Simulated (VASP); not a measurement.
Consider the following.

```
AlFe
1.0
    2.83983     0.00000     0.00000
    0.00000     2.83983     0.00000
    0.00000     0.00000     2.83983
Al Fe
1 1
Direct
  0.50000   0.50000   0.50000
  0.00000   0.00000   0.00000
```

Computed with PBEsol GGA, VASP's PBE PAW potentials (set 64) (plane waves; VASP). Numerical set-up: 480 eV cut-off, 16×16×16 Γ-centred mesh, first-order Methfessel-Paxton smearing of 0.10 eV, potentials Al Fe.

Each row applies one change to this cell, which was relaxed at other settings and keeps the small stress of the first row; at a fixed cut-off the stress holds a Pulay part, so it need not integrate to ΔE exactly. Stress is in GPa, positive when the cell is compressed.

| change | ΔE (meV/atom) | σxx | σyy | σzz | largest shear component, with its sign (GPa) | largest force (eV/Å) |
|---|---|---|---|---|---|---|
| none | 0.0 | 0.20 | 0.20 | 0.20 | 0.00 | 0.000 |
| isotropic strain of +0.5 % | 1.3 | -2.63 | -2.63 | -2.63 | 0.00 | 0.000 |
| isotropic strain of -0.5 % | 1.8 | 3.26 | 3.26 | 3.26 | 0.00 | 0.000 |
| isotropic strain of +1.0 % | 5.6 | -5.27 | -5.27 | -5.27 | 0.00 | 0.000 |
| isotropic strain of -1.0 % | 7.0 | 6.52 | 6.52 | 6.52 | 0.00 | 0.000 |
| isotropic strain of +1.5 % | 12.7 | -7.74 | -7.74 | -7.74 | 0.00 | 0.000 |
| isotropic strain of -1.5 % | 15.6 | 9.99 | 9.99 | 9.99 | 0.00 | 0.000 |
| isotropic strain of +2.0 % | 22.6 | -10.03 | -10.03 | -10.03 | 0.00 | 0.000 |
| isotropic strain of -2.0 % | 27.8 | 13.70 | 13.70 | 13.70 | 0.00 | 0.000 |
| isotropic strain of +2.5 % | 35.0 | -12.17 | -12.17 | -12.17 | 0.00 | 0.000 |
| isotropic strain of -2.5 % | 43.9 | 17.67 | 17.67 | 17.67 | 0.00 | 0.000 |
| isotropic strain of +3.0 % | 49.9 | -14.15 | -14.15 | -14.15 | 0.00 | 0.000 |
| isotropic strain of -3.0 % | 63.9 | 21.90 | 21.90 | 21.90 | 0.00 | 0.000 |

Failed runs are left out, and for metals the shear rows, which the mesh's noise covers.

The compound is FeAl in the CsCl type structure. The run is not spin-polarised, so no magnetic state was tried. The electron count is odd and the run is not spin-polarised, which forces a metal.
